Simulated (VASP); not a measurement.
# BIr (Pm-3m) in VASP: a series of runs, part 2 of 2

VASP 6.6.1.

### 3 Relaxation of cell and atoms, PBE

Input file INCAR:

```
SYSTEM = BIr
PREC     = Accurate       ! precision mode
ENCUT    = 500            ! plane-wave cutoff, eV
EDIFF    = 1E-7           ! SCF threshold, eV
ISMEAR   = 0              ! smearing method
SIGMA    = 0.1            ! smearing width, eV
LREAL    = .FALSE.        ! projectors in reciprocal space
LASPH    = .TRUE.         ! aspherical terms in the spheres
NELM     = 120            ! most SCF steps
ALGO     = Normal         ! electronic algorithm
ISIF     = 3              ! what is computed and relaxed
LWAVE    = .FALSE.        ! write WAVECAR
LCHARG   = .FALSE.        ! write CHGCAR
GGA      = PE             ! functional
IBRION   = 2              ! ionic algorithm
NSW      = 100            ! ionic steps
EDIFFG   = -0.01          ! ionic threshold
GGA_COMPAT= .FALSE.      
NELMIN   = 4
```

Input file KPOINTS:

```
regular mesh
0
G
  20 20 20
  0 0 0
```

Input file POSCAR:

```
BIr
1.0
    2.7349642079      0.0000000000      0.0000000000
    0.0000000000      2.7349642079      0.0000000000
    0.0000000000      0.0000000000      2.7349642079
B Ir
1 1
Direct
    0.5000000000      0.5000000000      0.5000000000
    0.0000000000      0.0000000000      0.0000000000
```

Potentials or basis: VASP PAW PBE potentials, release 64 (B, Ir).

Launch:

```sh
$ cat potpaw_PBE.64/B/POTCAR potpaw_PBE.64/Ir/POTCAR > POTCAR
$ mpirun -np 1 vasp_std > vasp.out
```

OUTCAR:

```text
SYSTEM = BIr
   PREC = Accurate
   ENCUT = 500
   EDIFF = 1E-7
   ISMEAR = 0
   LREAL = .FALSE.
   LASPH = .TRUE.
   NELM = 120
   ISIF = 3
   GGA = PE
   IBRION = 2
   NSW = 100
   EDIFFG = -0.01
   NELMIN = 4

 ion  position               nearest neighbor table
   1  0.500  0.500  0.500-   2 2.37   2 2.37   2 2.37   2 2.37   2 2.37   2 2.37   2 2.37   2 2.37

   2  0.000  0.000  0.000-   1 2.37   1 2.37   1 2.37   1 2.37   1 2.37   1 2.37   1 2.37   1 2.37

  LATTYP: Found a simple cubic cell.
 ALAT       =     2.7349642079

  Lattice vectors:

 A1 = (   2.7349642079,   0.0000000000,   0.0000000000)
 A2 = (   0.0000000000,   2.7349642079,   0.0000000000)
 A3 = (   0.0000000000,   0.0000000000,   2.7349642079)

Analysis of symmetry for initial positions (statically):
=====================================================================
 Subroutine PRICEL returns:
 Original cell was already a primitive cell.

 Routine SETGRP: Setting up the symmetry group for a
 simple cubic supercell.

 Subroutine GETGRP returns: Found 48 space group operations
 (whereof 48 operations were pure point group operations)
 out of a pool of 48 trial point group operations.

The static configuration has the point symmetry O_h .

Analysis of symmetry for dynamics (positions and initial velocities):
=====================================================================
 Subroutine PRICEL returns:
 Original cell was already a primitive cell.

 Routine SETGRP: Setting up the symmetry group for a
 simple cubic supercell.

 Subroutine GETGRP returns: Found 48 space group operations
 (whereof 48 operations were pure point group operations)
 out of a pool of 48 trial point group operations.

The dynamic configuration has the point symmetry O_h .

 Subroutine INISYM returns: Found 48 space group operations
 (whereof 48 operations are pure point group operations),
 and found     1 'primitive' translations

----------------------------------------------------------------------------------------

                                     Primitive cell

  volume of cell :      20.4576

  direct lattice vectors                    reciprocal lattice vectors
     2.734964208  0.000000000  0.000000000     0.365635498  0.000000000  0.000000000
     0.000000000  2.734964208  0.000000000     0.000000000  0.365635498  0.000000000
     0.000000000  0.000000000  2.734964208     0.000000000  0.000000000  0.365635498

  length of vectors
     2.734964208  2.734964208  2.734964208     0.365635498  0.365635498  0.365635498

  position of ions in fractional coordinates (direct lattice)
     0.500000000  0.500000000  0.500000000
     0.000000000  0.000000000  0.000000000

  ion indices of the primitive-cell ions
   primitive index   ion index
                 1           1
                 2           2

----------------------------------------------------------------------------------------

 KPOINTS: regular mesh

Automatic generation of k-mesh.
 Grid dimensions read from file:
[... 47 lines left out ...]
   k-points           NKPTS =    286   k-points in BZ     NKDIM =    286   number of bands    NBANDS=     10
   number of dos      NEDOS =    301   number of ions     NIONS =      2
   total plane-waves  NPLWV =   8000
   dimension x,y,z NGX =    20 NGY =   20 NGZ =   20
   dimension x,y,z NGXF=    40 NGYF=   40 NGZF=   40
   ions per type =               1   1
   NGX,Y,Z   is equivalent  to a cutoff of  12.16, 12.16, 12.16 a.u.
   NGXF,Y,Z  is equivalent  to a cutoff of  24.31, 24.31, 24.31 a.u.
 SYSTEM =  BIr
   PREC   = accura    normal or accurate (medium, high low for compatibility)
   ISTART =      0    job   : 0-new  1-cont  2-samecut
   ICHARG =      2    charge: 1-file 2-atom 10-const
   ISPIN  =      1    spin polarized calculation?
   LNONCOLLINEAR =      F non collinear calculations
   LSORBIT =      F    spin-orbit coupling
   LASPH  =      T    aspherical Exc in radial PAW
   ENCUT  =  500.0 eV  36.75 Ry    6.06 a.u.   4.99  4.99  4.99*2*pi/ulx,y,z
   NELM   =    120;   NELMIN=  4; NELMDL= -5     # of ELM steps
   EDIFF  = 0.1E-06   stopping-criterion for ELM
   LREAL  =      F    real-space projection
   EDIFFG = -.1E-01   stopping-criterion for IOM
   NSW    =    100    number of steps for IOM
   IBRION =      2    ionic relax: 0-MD 1-quasi-New 2-CG
   NFREE  =      1    steps in history (QN), initial steepest desc. (CG)
   ISIF   =      3    stress and relaxation
   ISYM   =      2    0-nonsym 1-usesym 2-fastsym
   POTIM  = 0.5000    time-step for ionic-motion
   TEBEG  =    0.0;   TEEND  =   0.0 temperature during run
   PSTRESS=    0.0 pullay stress
   NELECT =      12.0000    total number of electrons
   NUPDOWN=      -1.0000    fix difference up-down
   EMIN   =  10.00;   EMAX   =-10.00  energy-range for DOS
   EFERMI =   0.00;   METHOD = LEGACY
   ISMEAR =     0;   SIGMA  =   0.10  broadening in eV -4-tet -1-fermi 0-gaus
   EFERMI_NEDOS =   21; number of points for ismear=-14 and -15
   IALGO  =     38    algorithm
   IMIX   =      4    mixing-type and parameters
     AMIX     =   0.40;   BMIX     =  1.00
     AMIX_MAG =   1.60;   BMIX_MAG =  1.00
  volume/ion in A,a.u.               =      10.23        69.03
  Fermi-wavevector in a.u.,A,eV,Ry     =   1.370409  2.589698 25.552032  1.878021
  Thomas-Fermi vector in A             =   2.496198
   LORBIT       =      0    0 simple, 1 ext, 2 COOP (PROOUT), +10 PAW based schemes
   GGA     = PE    functional components
   LHFCALC =     F    Hartree Fock is set to
   AEXX    =    0.0000 exact exchange contribution
   IVDW    =     0    specifies the selected vdW correction
   LEPSILON=     F    determine dielectric tensor
   LRPA    =     F    only Hartree local field effects (RPA)
 conjugate gradient relaxation of ions
 non-spin polarized calculation
 Gauss-broadening in eV      SIGMA  =   0.10
  energy-cutoff  :      500.00
  volume of cell :       20.46
 maximum number of plane-waves:       552
 NGX is ok and might be reduce to    20
   NGX =  9   NGY =  9   NGZ =  9

--------------------------------------- Ionic step        1  -------------------------------------------

 number of electron      11.9999998 magnetization

 Free energy of the ion-electron system (eV)
  ---------------------------------------------------
  ext. energy  EPLUGINS =         0.00000000
  ---------------------------------------------------
  free energy    TOTEN  =       -15.24509220 eV

  energy without entropy =      -15.24324194  energy(sigma->0) =      -15.24416707

------------------------ aborting loop because EDIFF is reached ----------------------------------------

  FORCE on cell =-STRESS in cart. coord.  units (eV):
  Direction    XX          YY          ZZ          XY          YZ          ZX
  --------------------------------------------------------------------------------------
  -------------------------------------------------------------------------------------
  Total        0.1589341      0.1589341      0.1589341      0.0000000     -0.0000000      0.0000000
  in kB       12.4472290     12.4472290     12.4472290      0.0000000     -0.0000000      0.0000000
  external PRESSURE =      12.4472290 kB  Pullay stress =       0.0000000 kB
[... 59 lines left out ...]
--------------------------------------- Ionic step        3  -------------------------------------------

 number of electron      11.9999998 magnetization

 Free energy of the ion-electron system (eV)
  ---------------------------------------------------
  ext. energy  EPLUGINS =         0.00000000
  ---------------------------------------------------
  free energy    TOTEN  =       -15.24536995 eV

  energy without entropy =      -15.24351255  energy(sigma->0) =      -15.24444125

 E-fermi :  10.7288     XC(G=0): -13.5883

 val. band max:       10.7064601417   @ k =   0.4000   0.4000   0.3500
 cond. band min:      10.7482105700   @ k =   0.3000   0.0500   0.0500
 fundamental gap:      0.0417504283
 Fermi energy:        10.7288348538

 k-point     1 :       0.0000    0.0000    0.0000
  band No.  band energies     occupation
      1      -3.7047      2.00000
      2       3.6956      2.00000
      3       3.6956      2.00000
      4       9.3471      2.00000
      5       9.3471      2.00000
      6       9.3471      2.00000
      7      12.1168      0.00000
      8      12.1168      0.00000
      9      12.1168      0.00000
     10      20.6432      0.00000
[... 287 lines left out ...]
 k-point    24 :       0.2000    0.1000    0.0000
  band No.  band energies     occupation
      1      -2.5931      2.00000
      2       3.9602      2.00000
      3       4.1038      2.00000
      4       7.1259      2.00000
      5       7.6474      2.00000
      6       9.1225      2.00000
      7      11.2483      0.00000
      8      13.8309      0.00000
      9      14.6610      0.00000
     10      21.5483      0.00000

 [... further k-points ...]
[... 5 lines left out ...]
  --------------------------------------------------------------------------------------
  -------------------------------------------------------------------------------------
  Total        0.0022755      0.0022755      0.0022755     -0.0000000      0.0000000     -0.0000000
  in kB        0.1775795      0.1775795      0.1775795     -0.0000000      0.0000000     -0.0000000
  external PRESSURE =       0.1775795 kB  Pullay stress =       0.0000000 kB
[... 17 lines left out ...]
  FREE ENERGIE OF THE ION-ELECTRON SYSTEM (eV)
  ---------------------------------------------------
  free  energy   TOTEN  =       -15.2453699529 eV

  energy  without entropy=      -15.2435125456  energy(sigma->0) =      -15.24444125

 reached required accuracy - stopping structural energy minimisation
```

Wall time 46 s (1 thread of Intel Xeon 6975P-C, shared host); peak memory 0.19 GiB.

What came out:

```yaml
Free_energy: -15.2454 eV
Relaxed_volume: 10.27 Å³/atom
Relaxed_cell: a = 2.738 Å, b = 2.738 Å, c = 2.738 Å, α = 90.00°, β = 90.00°, γ = 90.00°
Space_group_after_relaxing_to_0.05_Å: Pm-3m (No. 221)
Energy_gained_by_relaxing: 0.1 meV/atom
Ionic_steps: 3
Pressure_after_relaxing: 0.0 GPa
Band_gap_on_the_k_mesh: zero (band 6 reaches 11.38 eV, above the bottom of band 7 at 10.37 eV)
```

Step by step:
| step | energy change (eV) | largest force (eV/Å) | pressure (GPa) | volume (Å³) |
| --- | --- | --- | --- | --- |
| 1 | 0.0000 | 0.0000 | 1.24 | 20.46 |
| 2 | 0.0011 | 0.0000 | -2.66 | 20.69 |
| 3 | -0.0003 | 0.0000 | 0.02 | 20.53 |

Final structure:
```xyz
2
Lattice="2.7382 0.0000 0.0000 0.0000 2.7382 0.0000 0.0000 0.0000 2.7382" Properties=species:S:1:pos:R:3 pbc="T T T"
B     1.3691    1.3691    1.3691
Ir    0.0000    0.0000    0.0000
```

Caveat: spin-orbit coupling is left out, which moves the levels of the heavy elements.
